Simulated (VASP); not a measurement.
Given:

```
ZrN
1.0
    3.24963     0.00000     0.00000
    0.00000     4.59567     0.00000
    0.00000     0.00000    24.80022
Zr N
6 6
Cartesian
  0.00000   0.00000   8.33808
  1.62482   2.29784   9.96289
  0.00000   0.00000  11.58770
  1.62482   2.29784  13.21252
  0.00000   0.00000  14.83733
  1.62482   2.29784  16.46214
  1.62482   0.00000   9.96289
  0.00000   2.29784   8.33808
  1.62482   0.00000  13.21252
  0.00000   2.29784  11.58770
  1.62482   0.00000  16.46214
  0.00000   2.29784  14.83733
```

These are PBE GGA, VASP's PBE PAW potentials (set 64) (plane waves; VASP) values and carry that method's errors. Run with PREC = Normal, EDIFF = 1E-5, 450 eV cut-off, 9×6×1 Γ-centred mesh, first-order Methfessel-Paxton smearing of 0.10 eV, potentials Zr_sv N.

### Question
The ions are relaxed. Which structure does the run end with?

### Answer

```
ZrN
1.0
    3.24963     0.00000     0.00000
    0.00000     4.59567     0.00000
    0.00000     0.00000    24.80022
Zr N
6 6
Direct
  0.00000   0.00000   0.34191
  0.50000   0.50000   0.39810
  0.00000   0.00000   0.46608
  0.50000   0.50000   0.53392
  0.00000   0.00000   0.60190
  0.50000   0.50000   0.65809
  0.50000   0.00000   0.40060
  0.00000   0.50000   0.33940
  0.50000   0.00000   0.53224
  0.00000   0.50000   0.46776
  0.50000   0.00000   0.66060
  0.00000   0.50000   0.59940
```

### Question
How much energy does the relaxation gain?

### Answer
The energy (σ→0) changes by -44.6 meV/atom, in 7 ionic steps.

The cell is a thin slab with vacuum, built from ZrN (rock salt): (110) face.
